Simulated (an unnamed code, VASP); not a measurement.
**Cross-check of CuF between VASP and the unnamed code**

Wanted: the spread between two codes on one cell, functional and k mesh. The cell is generated by rule, not measured, and may not be a known phase. The cell is taken from a series of runs on this material, whose earlier steps may have relaxed, scaled, displaced or heated it; both programs get it as it stands.

Program: the unnamed code. Level of theory: plane waves, with VASP 6.6.1 beside it; r2SCAN. Results are calculated unless marked as measured.

The structure was built from a prototype and need not be the compound's stable phase.

## (1) Starting point

The structure is orthorhombic, space group Cmme (No. 67). Conventional cell: a = 5.477 Å, b = 10.954 Å, c = 2.738 Å, α = 90.00°, β = 90.00°, γ = 90.00°. Nearest to Cu lie 4 F at 2.20 Å. Cu has 4 F at 2.20 Å nearest. F has 4 Cu at 2.20 Å nearest. Farther neighbours and most contacts between anions are not listed.

As a file:

```cif
data_structure
_symmetry_space_group_name_H-M 'Cmme'
_symmetry_Int_Tables_number 67
_cell_length_a 5.4769
_cell_length_b 10.9539
_cell_length_c 2.7385
_cell_angle_alpha 90.000
_cell_angle_beta 90.000
_cell_angle_gamma 90.000
_cell_volume 164.29
loop_
_atom_site_label
_atom_site_type_symbol
_atom_site_symmetry_multiplicity
_atom_site_Wyckoff_symbol
_atom_site_fract_x
_atom_site_fract_y
_atom_site_fract_z
_atom_site_occupancy
Cu1 Cu 4 a 0.75000 0.50000 0.00000 1
Cu2 Cu 4 e 0.75000 0.25000 0.00000 1
F1 F 8 m 0.50000 0.62500 0.61685 1
```

## (2) VASP: single point, r2SCAN, pair 1

A single point takes one fixed geometry, so differences don't come from the geometry; what else differs is listed under the comparison.

Lines of VASP's logs that name or quote its potential files are left out.

Input file INCAR:

```
SYSTEM = CuF
PREC = Accurate
ENCUT = 770
EDIFF = 1E-06
NELM = 120
ISMEAR = 1
SIGMA = 0.15
LREAL = .FALSE.
ALGO = Normal
METAGGA = R2SCAN
LASPH = .TRUE.
NBANDS = 64
LORBIT = 11
LWAVE = .FALSE.
LCHARG = .FALSE.
ISIF = 2
GGA_COMPAT = .FALSE.
LMIXTAU = .TRUE.
KPAR = 2
```

Input file POSCAR:

```
CuF
1.0
   -2.7384665451      0.0000000000      0.0000000000
    0.0000000000      0.0000000000     -5.4769330902
    0.0000000000     -5.4769330902     -2.7384665451
Cu F
4 4
Direct
    0.0000000000      0.7500000000      0.5000000000
    0.0000000000      0.2500000000      0.5000000000
    0.0000000000      0.5000000000      0.0000000000
    0.0000000000      0.0000000000      0.0000000000
    0.3831462811      0.6250000000      0.2500000000
    0.6168537189      0.1250000000      0.2500000000
    0.6168537189      0.3750000000      0.7500000000
    0.3831462811      0.8750000000      0.7500000000
```

Input file KPOINTS:

```
Automatic mesh
0
Gamma
12 6 6
0 0 0
```

The projector-augmented-wave data sets are Cu_sv_GW and F (PBE family, release 64).

The run is started by

```bash
$ mpirun -np 2 vasp_std
```

Numbers of over 12 decimals in the logs are rounded to 6 here.

What it wrote:

```text
[banner, memory and clock lines left out]
running    2 mpi-ranks, on    1 nodes
 distrk:  each k-point on    1 cores,    2 groups
 distr:  one band on    1 cores,    1 groups

 POSCAR found type information on POSCAR CuF
 POSCAR found :  2 types and       8 ions
|                                                                             |
|               ----> ADVICE to this user running VASP <----                  |
|                                                                             |
|     You enforced a specific xc type in the INCAR file but a different       |
|     [... a line on the potential file left out ...]
|     I HOPE YOU KNOW WHAT YOU ARE DOING!                                     |
|                                                                             |

 LDA part: xc-table for (None), standard interpolation
 POSCAR, INCAR and KPOINTS ok, starting setup
 FFT: planning ... GRIDC
 FFT: planning ... GRID_SOFT
 FFT: planning ... GRID
 WAVECAR not read
 entering main loop
       N       E                     dE             d eps       ncg     rms          rms(c)
DAV:   1     0.317085484565E+04    0.31709E+04   -0.69407E+04 17064   0.615E+03
DAV:   2     0.589965072121E+03   -0.25809E+04   -0.23992E+04 17768   0.163E+03
DAV:   3    -0.305799894690E+02   -0.62055E+03   -0.57410E+03 22952   0.102E+03
DAV:   4    -0.875574821427E+02   -0.56977E+02   -0.54511E+02 22968   0.386E+02
DAV:   5    -0.914722889279E+02   -0.39148E+01   -0.38331E+01 22688   0.962E+01    0.133E+01
DAV:   6    -0.790105775907E+02    0.12462E+02   -0.59090E+01 19176   0.261E+02    0.149E+01
DAV:   7    -0.658758631124E+02    0.13135E+02   -0.14654E+01 17664   0.166E+02    0.502E+00
DAV:   8    -0.630752120445E+02    0.28007E+01   -0.27813E+00 19656   0.536E+01    0.164E+00
DAV:   9    -0.626531725993E+02    0.42204E+00   -0.67548E-01 19344   0.204E+01    0.142E+00
DAV:  10    -0.632477594334E+02   -0.59459E+00   -0.47595E-01 18208   0.217E+01    0.832E-01
DAV:  11    -0.632470006370E+02    0.75880E-03   -0.91123E-02 20040   0.637E+00    0.746E-01
DAV:  12    -0.632075078817E+02    0.39493E-01   -0.24862E-02 22320   0.457E+00    0.333E-01
DAV:  13    -0.632798700879E+02   -0.72362E-01   -0.40714E-02 18008   0.397E+00    0.213E-01
DAV:  14    -0.633009804157E+02   -0.21110E-01   -0.73827E-03 22192   0.164E+00    0.988E-02
DAV:  15    -0.633027223457E+02   -0.17419E-02   -0.88182E-04 19376   0.434E-01    0.418E-02
DAV:  16    -0.633023826201E+02    0.33973E-03   -0.44373E-04 20240   0.417E-01    0.295E-02
DAV:  17    -0.633029848111E+02   -0.60219E-03   -0.82761E-05 17616   0.175E-01    0.124E-02
DAV:  18    -0.633030723060E+02   -0.87495E-04   -0.68124E-06 12416   0.726E-02    0.679E-03
DAV:  19    -0.633031023515E+02   -0.30046E-04   -0.83889E-06 12520   0.621E-02    0.737E-03
DAV:  20    -0.633031113193E+02   -0.89678E-05   -0.52521E-06 10760   0.407E-02    0.638E-03
DAV:  21    -0.633031206088E+02   -0.92895E-05   -0.36676E-06 10256   0.491E-02    0.146E-03
DAV:  22    -0.633031215183E+02   -0.90950E-06   -0.58891E-07  8048   0.206E-02
   1 F= -.63303122E+02 E0= -.63313574E+02  d E =0.313580E-01
```

Hardware: 2 MPI ranks of Intel Xeon Platinum 8488C (Sapphire Rapids), shared host.

From OUTCAR (step 2):

```text
ion  position               nearest neighbor table
   1  0.000  0.750  0.500-   5 2.20   6 2.20   7 2.20   8 2.20
   2  0.000  0.250  0.500-   5 2.20   6 2.20   7 2.20   8 2.20
   3  0.000  0.500  0.000-   5 2.20   6 2.20   7 2.20   8 2.20
   4  0.000  0.000  0.000-   5 2.20   6 2.20   7 2.20   8 2.20
   5  0.383  0.625  0.250-   1 2.20   2 2.20   3 2.20   4 2.20
   6  0.617  0.125  0.250-   1 2.20   2 2.20   3 2.20   4 2.20
   7  0.617  0.375  0.750-   1 2.20   2 2.20   3 2.20   4 2.20
   8  0.383  0.875  0.750-   1 2.20   2 2.20   3 2.20   4 2.20

  LATTYP: Found a base centered orthorhombic cell.
 ALAT       =     5.4769330902
 B/A-ratio  =     2.0000000000
 C/A-ratio  =     0.5000000000

 Subroutine GETGRP returns: Found  8 space group operations
 (whereof  4 operations were pure point group operations)

The static configuration has the point symmetry C_2h.
 The point group associated with its full space group is D_2h.

 Found     91 irreducible k-points:

   k-points           NKPTS =     91   k-points in BZ     NKDIM =     91   number of bands    NBANDS=     64

   dimension x,y,z NGX =    28 NGY =   50 NGZ =   56
   dimension x,y,z NGXF=    56 NGYF=  100 NGZF=  112

   ENCUT  =  770.0 eV  56.59 Ry    7.52 a.u.   6.20 12.39 13.85*2*pi/ulx,y,z

   NELECT =     104.0000    total number of electrons

 k-points in reciprocal lattice and weights: Automatic mesh
   0.00000000  0.00000000  0.00000000       0.002
   0.08333333  0.00000000  0.00000000       0.005
   0.16666667  0.00000000  0.00000000       0.005
   0.25000000  0.00000000  0.00000000       0.005
   0.33333333  0.00000000  0.00000000       0.005
   0.41666667  0.00000000  0.00000000       0.005
   0.50000000  0.00000000  0.00000000       0.002
   0.00000000  0.16666667  0.00000000       0.009
   0.08333333  0.16666667  0.00000000       0.019
[...]
0.41666667  0.00000000  0.50000000       0.005
   0.50000000  0.00000000  0.50000000       0.002

 average (electrostatic) potential at core
       1 -95.6209       2 -95.6209       3 -95.7768       4 -95.7768       5 -79.7281
       6 -79.7281       7 -79.7281       8 -79.7281

 E-fermi :   4.9832

 k-point     1 :       0.0000    0.0000    0.0000
  band No.  band energies     occupation
    ...
     49       4.6776      2.01412
     50       4.6827      2.01581
     51       4.6901      2.01847
     52       4.7305      2.03839
     53       4.9681      1.16983
     54       9.8028      0.00000
     55      10.1539      0.00000
     56      10.1875      0.00000
     57      10.3049      0.00000
     58      11.6393      0.00000
    ...

 k-point     2 :       0.0833    0.0000    0.0000
  band No.  band energies     occupation
    ...
     49       4.6765      2.01380
     50       4.6853      2.01670
     51       4.7344      2.04076
     52       4.7426      2.04572
     53       4.9523      1.34129
     54      10.0872      0.00000
     55      10.1724      0.00000
     56      10.2064      0.00000
     57      10.2886      0.00000
     58      11.7452      0.00000
    ...

 k-point     3 :       0.1667    0.0000    0.0000
  band No.  band energies     occupation
    ...
     49       4.6635      2.01022
     50       4.6974      2.02143
     51       4.8118      2.06861
     52       4.9162      1.67916
     53       4.9279      1.57985
     54      10.2382      0.00000
     55      10.2603      0.00000
     56      10.2742      0.00000
     57      10.8370      0.00000
     58      12.0181      0.00000
    ...

  Total        0.3454807      0.7657342      0.5286730      0.0000000      0.0000000      0.0000000
  in kB        6.7383265     14.9350375     10.3113462      0.0000000      0.0000000      0.0000000
  external PRESSURE =      10.6615701 kB  Pullay stress =       0.0000000 kB

  energy-cutoff  :      770.00
  volume of cell :       82.15
      direct lattice vectors                 reciprocal lattice vectors
    -2.738466545  0.000000000  0.000000000    -0.365167872  0.000000000  0.000000000
     0.000000000  0.000000000 -5.476933090     0.000000000  0.091291968 -0.182583936
     0.000000000 -5.476933090 -2.738466545     0.000000000 -0.182583936  0.000000000

 POSITION                                       TOTAL-FORCE (eV/Angst)
 -----------------------------------------------------------------------------------
      0.00000     -2.73847     -5.47693        -0.000000      0.000000      0.000000
      0.00000     -2.73847     -2.73847        -0.000000      0.000000      0.000000
      0.00000      0.00000     -2.73847        -0.000000      0.000000     -0.000000
      0.00000      0.00000      0.00000        -0.000000      0.000000     -0.000000
     -1.04923     -1.36923     -4.10770         0.153543      0.056722     -0.000000
     -1.68923     -1.36923     -1.36923        -0.153543      0.056722     -0.000000
     -1.68923     -4.10770     -4.10770        -0.153543     -0.056722      0.000000
     -1.04923     -4.10770     -6.84617         0.153543     -0.056722      0.000000
 -----------------------------------------------------------------------------------
    total drift:                               -0.000000     -0.000000     -0.000000

  FREE ENERGIE OF THE ION-ELECTRON SYSTEM (eV)
  ---------------------------------------------------
  free  energy   TOTEN  =       -63.3031215183 eV

  energy  without entropy=      -63.3344794985  energy(sigma->0) =      -63.31357418

 total charge
# of ion       s       p       d       f       tot
--------------------------------------------------
    1        2.118   6.146   9.188   0.004  17.457
    2        2.118   6.146   9.188   0.004  17.457
    3        2.126   6.143   9.173   0.004  17.446
    4        2.126   6.143   9.173   0.004  17.446
    5        1.748   4.327   0.000   0.000   6.074
    6        1.748   4.327   0.000   0.000   6.074
    7        1.748   4.327   0.000   0.000   6.074
    8        1.748   4.327   0.000   0.000   6.074
--------------------------------------------------
tot         15.480  41.884  36.723   0.015  94.103

[... 3 further parts left out ...]
```

This run has no spin polarisation, so a moment on Cu, if there is one, isn't seen. Oxides and halides of Cu are often magnetic insulators, and a metal at this level, without U or exact exchange, may be an artefact.

## (3) the unnamed code: single point, r2SCAN, pair 1

The unnamed code runs on its default PAW (the set named soft_2) files.

The same cell, functional, mesh and smearing now go to the unnamed code, which takes its cutoff from its data sets.

Input file input.yaml:

```yaml
crystal:
  lattice:
    - [-2.7384665451, 0.0, 0.0]
    - [0.0, 0.0, -5.4769330902]
    - [0.0, -5.4769330902, -2.7384665451]
  atoms:
    - { symbol: Cu, position: [0.0, 0.75, 0.5] }
    - { symbol: Cu, position: [0.0, 0.25, 0.5] }
    - { symbol: Cu, position: [0.0, 0.5, 1.0] }
    - { symbol: Cu, position: [0.0, 1.0, 1.0] }
    - { symbol: F, position: [0.3831462811, 0.625, 0.25] }
    - { symbol: F, position: [0.6168537189, 0.125, 0.25] }
    - { symbol: F, position: [0.6168537189, 0.375, 0.75] }
    - { symbol: F, position: [0.3831462811, 0.875, 0.75] }
kpoints:
  mp_grid: { grid: [12, 6, 6] }
hamiltonian:
  xc: r2scan
scf:
  occupations: { method: methfessel_paxton, width: 0.15 }
output:
  forces: true
  stress: true
  eigenvalues: true
  write_density: true
  write_potential: true
  elf: true
  volumetric_format: npy
```

The run is started by

```bash
$ dft run input.yaml --threads 4 --pin off --max-ram 7168MiB --backend cpu --events-out ev --progress --plain --runs-dir out
```

What it wrote:

```text
Engine: dft, aarch64-unknown-linux-gnu
Pseudopotentials: kind: paw
Pseudopotential: Cu, paw, valence charge 19, recommended cutoff 500 eV (meta_gga), Cu.paw
Pseudopotential: F, paw, valence charge 7, recommended cutoff 500 eV (meta_gga), F.paw
Functional definition: r2SCAN
  parameter k0 = 0.174
  parameter k1 = 0.065
  parameter a1 = 4.9479
  exchange = r2scan_x(k0 = k0, k1 = k1, a1 = a1)
  correlation = r2scan_c
Crystal: 8 atoms, lattice volume = 82.145 Å³
Basis set: ecut = 500 eV, 2031 PW (Γ), exchange–correlation on 80×160×180 points (64 copies of the dense FFT grid, shifted against one another)
Bands: 63, of which v1, the nominal top of the filled ones, is band 52 counted from 1 (51 counted from 0)
Symmetry: 8 space group operations
Space group: Cmme (ITA 67), of the structure as read, at distance tolerance 4.3e-5 Å
k-points: 91 of 432
Non-local potential: Cu, projectors of the file, l = 0: 3, l = 1: 2, l = 2: 3, l = 3: 1
Non-local potential: F, projectors of the file, l = 0: 2, l = 1: 2, l = 2: 1
PAW form: soft (Blöchl's): semilocal exchange-correlation on the pseudo side does not see the compensation charge
PAW frozen core: Cu, regenerated for the run's functional (the file was generated under x = pbe(κ = 0.804, μ = 0.219515), c = pbe(β = 0.066725))
PAW frozen core: F, regenerated for the run's functional (the file was generated under x = pbe(κ = 0.804, μ = 0.219515), c = pbe(β = 0.066725))
PAW one-centre angular grid: Cu, 590 points (default); XC on 160 Gauss nodes
PAW one-centre angular grid: F, 302 points (default); XC on 160 Gauss nodes
Initial density: superposition of atomic densities (neutral atoms: chi_scale 0, normalization atom), corrected by the library's trained network
Initial wavefunctions: pseudopotential atomic-orbital guess
Functional: x = r2scan, c = r2scan; τ floored in thin density (d = 2e-4 eV/Å³)
SCF iter   1: F=—  HF=-29759.795072 eV  |F-HF|=—  |Δ(HF+E_count)|=         —  Δρ=4.41e-2  dr2=8.92e-1  dr2_τ=7.87e-2  ethr=1.77e-3  ⟨swp⟩=4.7  Hψ=18005  notcnv=0  defer=16
preconditioner: auto → Kerker (q_TF=auto, 2.838 Å⁻¹)  [metal: Δε(μ)=0.001 eV  Ē_g=13.428 eV  σ=0.150 eV  W_gap=0.01  n_scr=32 (ndim 8)  ℏωp=34.8 eV  f_vac=0.000  D(μ)=6.31/eV (n_scr^D=70)]
SCF iter   2: F=—  HF=-29759.746901 eV  |F-HF|=—  |Δ(HF+E_count)|=   4.82e-2  S|Δr|=    0.00e0  Δρ=1.51e-2  dr2=1.04e-1  dr2_τ=1.35e-2  ethr=8.58e-4  ⟨swp⟩=2.0  Hψ=8985  notcnv=0  defer=479
SCF iter   3: F=—  HF=-29759.697651 eV  |F-HF|=—  |Δ(HF+E_count)|=   4.92e-2  S|Δr|=    0.00e0  Δρ=1.44e-2  dr2=1.18e-1  dr2_τ=1.84e-3  ethr=1.00e-4  ⟨swp⟩=2.0  Hψ=10326  notcnv=0  defer=479
SCF iter   4: F=—  HF=-29759.694783 eV  |F-HF|=—  |Δ(HF+E_count)|=   2.87e-3  S|Δr|=    0.00e0  Δρ=1.44e-2  dr2=1.14e-1  dr2_τ=1.00e-3  ethr=1.00e-4  ⟨swp⟩=2.0  Hψ=8633  notcnv=0  defer=475
SCF iter   5: F=—  HF=-29759.674826 eV  |F-HF|=—  |Δ(HF+E_count)|=   2.00e-2  S|Δr|=    0.00e0  Δρ=2.89e-3  dr2=4.38e-3  dr2_τ=2.43e-4  ethr=1.00e-4  ⟨swp⟩=2.0  Hψ=7071  notcnv=0  defer=475
SCF iter   6: F=—  HF=-29759.676666 eV  |F-HF|=—  |Δ(HF+E_count)|=   1.84e-3  S|Δr|=    0.00e0  Δρ=1.37e-3  dr2=7.49e-4  dr2_τ=2.87e-5  ethr=4.21e-6  ⟨swp⟩=2.0  Hψ=7085  notcnv=0  defer=475
SCF iter   7: F=—  HF=-29759.676859 eV  |F-HF|=—  |Δ(HF+E_count)|=   1.92e-4  S|Δr|=    0.00e0  Δρ=4.29e-4  dr2=5.75e-5  dr2_τ=8.50e-6  ethr=7.20e-7  ⟨swp⟩=2.0  Hψ=6960  notcnv=0  defer=475
SCF iter   8: F=—  HF=-29759.676844 eV  |F-HF|=—  |Δ(HF+E_count)|=   1.44e-5  S|Δr|=    0.00e0  Δρ=2.71e-4  dr2=5.57e-5  dr2_τ=5.67e-7  ethr=5.53e-8  ⟨swp⟩=2.0  Hψ=8084  notcnv=0  defer=475
SCF iter   9: F=—  HF=-29759.676844 eV  |F-HF|=—  |Δ(HF+E_count)|=   8.64e-9  S|Δr|=    0.00e0  Δρ=1.35e-4  dr2=1.39e-5  dr2_τ=1.82e-7  ethr=5.36e-8  ⟨swp⟩=1.0  Hψ=5258  notcnv=0  defer=475
SCF iter  10: F=—  HF=-29759.676843 eV  |F-HF|=—  |Δ(HF+E_count)|=   1.21e-6  S|Δr|=    0.00e0  Δρ=4.29e-5  dr2=8.56e-7  dr2_τ=1.53e-8  ethr=1.34e-8  ⟨swp⟩=2.0  Hψ=6889  notcnv=0  defer=475
SCF iter  11: F=—  HF=-29759.676843 eV  |F-HF|=—  |Δ(HF+E_count)|=   1.24e-7  S|Δr|=    0.00e0  Δρ=3.23e-5  dr2=4.73e-7  dr2_τ=1.35e-8  ethr=8.23e-10  ⟨swp⟩=2.0  Hψ=6985  notcnv=0  defer=475
SCF iter  12: F=—  HF=-29759.676843 eV  |F-HF|=—  |Δ(HF+E_count)|=   9.53e-8  S|Δr|=    0.00e0  Δρ=1.57e-5  dr2=2.83e-7  dr2_τ=1.83e-9  ethr=4.55e-10  ⟨swp⟩=2.0  Hψ=9521  notcnv=0  defer=475
SCF iter  13: F=—  HF=-29759.676843 eV  |F-HF|=—  |Δ(HF+E_count)|=   7.77e-9  S|Δr|=    0.00e0  Δρ=1.36e-5  dr2=1.94e-7  dr2_τ=8.71e-10  ethr=2.72e-10  ⟨swp⟩=1.0  Hψ=5258  notcnv=0  defer=475
SCF iter  14: F=-29759.676843 eV  HF=-29759.676843 eV  |F-HF|=1.24e-8  |Δ(HF+E_count)|=   1.57e-8  S|Δr|=    0.00e0  Δρ=2.69e-6  dr2=1.20e-8  dr2_τ=9.79e-11  ethr=9.62e-11  ⟨swp⟩=10.1  Hψ=35806  notcnv=0
SCF 1 converged in 14 iterations: F = -29759.676843 eV  dr2 = 1.20e-8
  greatest PAW one-centre occupation: 1.001 electrons in one spin orbital (limit 2), on the Cu atom at site 1 (counted from 0), in its partial waves of l = 1
SCF converged after 14 iterations
Stability not checked: this state was not tested for a lower state beside it, because cold or Methfessel-Paxton smearing, or corrected tetrahedra, fill the levels in a way that the test cannot read (fill_not_monotonic; see scf.lower_state_search)
Free energy (F): -29759.676843 eV
Harris-Foulkes:  -29759.676843 eV  (|F-HF|=1.24e-8)
Internal energy: -29759.708213 eV  (E = F + TS)
E sigma→0 (E₀):  -29759.684686 eV
Entropy (-TS):   0.031371 eV (3.921 meV/atom)
Fermi energy:    11.455860 eV
--- Per-component energies (eV) ---
  E_band       = -1796.822964
  E_kinetic    = 2036.051708
  E_local      = -19697.786974  (includes V_loc(G=0)·N_el)
  E_nonlocal   = 1975.549916
  E_hartree    = 8583.934128
  E_xc         = -638.647830
  E_vxc        = -938.790783  (∫ρ·V_xc dr)
  E_paw        = -7611.766707  (= ΣΔE_a)
  E_vpaw       = -2404.894801  (= ΣTr[D̂ρ^β])
  E_aug_tail   = 0.004990  (compensation charges beyond the density's cutoff)
  E_vtau       = 65.169287  (kinetic-family band-sum trace: ∫τ·v_τ [+ j·A + Jᵃ·Aᵃ] dr)
  E_ewald      = -14405.717446
  E_core_change = -1.329998  (= ΣΔE_core)
  E_smearing   = 0.031371  (= −TS)
  E_closure    = -0.000000  (closes the sum)
  Σ components = -29759.676843   (vs F -29759.676843, Δ=0.00e0)
--- Forces (eV/Å), atoms counted from 1 ---
  atom   1  Cu     0.00000000     0.00000000     0.00000000
  atom   2  Cu     0.00000000     0.00000000     0.00000000
  atom   3  Cu     0.00000000     0.00000000     0.00000000
  atom   4  Cu     0.00000000     0.00000000     0.00000000
  atom   5  F      0.15069157     0.05820835     0.00000000
  atom   6  F     -0.15069157     0.05820835     0.00000000
  atom   7  F     -0.15069157    -0.05820835     0.00000000
  atom   8  F      0.15069157    -0.05820835     0.00000000
  max |Σ_I F_I| component: 5.55e-17 eV/Å
--- Stress (GPa, compression-positive) ---
        2.823328       0.000000       0.000000
        0.000000       3.651081       0.000000
        0.000000       0.000000       3.223546
  P = ⅓ Tr σ = 3.2327 GPa (32.327 kbar)
--- Band table (eV; the first three rows and the last of 91) ---
  k-point 0: bands = [... 48 lower, 11.1496, 11.1545, 11.1610, 11.2034, 11.4417, 16.3165, 16.6302, 16.6654, ... 7 higher]
  k-point 1: bands = [... 48 lower, 11.1146, 11.1567, 11.2334, 11.2488, 11.4108, 14.9787, 16.6421, 16.7127, ... 7 higher]
  k-point 2: bands = [... 48 lower, 11.1541, 11.3295, 11.3313, 11.3611, 11.5270, 13.6275, 16.5065, 16.7071, ... 7 higher]
  k-point 90: bands = [... 48 lower, 11.2274, 11.2639, 11.3838, 11.3995, 16.6323, 16.6338, 17.0844, 17.3210, ... 7 higher]
```

Wall time 21 s (4 threads of Arm Neoverse V1, shared host).

The run ends at a pressure of 3.23 GPa, with forces up to 0.16 eV/Å.

## (4) Differences

Known differences besides the potentials themselves: VASP keeps PBE cores, the unnamed code makes them for the functional; VASP's data sets are picked here by the valence electrons of the unnamed code's; the cutoff is 500 eV in the unnamed code and 770 eV in VASP. Total energies have different zeros and are not compared.

The two programs side by side:

```tsv
quantity	unnamed code	VASP	difference
pressure (GPa)	3.23	1.07	+2.17
```

Forces (eV/Å; atoms numbered as in POSCAR):

```tsv
atom	unnamed code x, y, z	VASP x, y, z
Cu1	0.000, 0.000, 0.000	0.000, 0.000, 0.000
Cu2	0.000, 0.000, 0.000	0.000, 0.000, 0.000
Cu3	0.000, 0.000, 0.000	0.000, 0.000, 0.000
Cu4	0.000, 0.000, 0.000	0.000, 0.000, 0.000
F5	0.151, 0.058, 0.000	0.154, 0.057, 0.000
F6	-0.151, 0.058, 0.000	-0.154, 0.057, 0.000
F7	-0.151, -0.058, 0.000	-0.154, -0.057, 0.000
F8	0.151, -0.058, 0.000	0.154, -0.057, 0.000
```

The forces differ by 1.3 meV/Å r.m.s., which is 2.0 % of the r.m.s. force of 0.067 eV/Å (both taken over all components).

(Continued in part 2 of 2.)

[Lines on the potential files, build, host, timing and source positions are cut from VASP's logs without a mark.]

[Logs are printed without paths, hosts, clocks, repeated set-up lines and the standing remarks that a program may print on its own settings, such as how far it seeks lower states.]

[Hosts, paths, dates, database ids (printed as entryN), source tags and the programs' standing remarks are cut or masked in the printed files.]

[VASP runs that did not converge can be left out without a line of their own.]
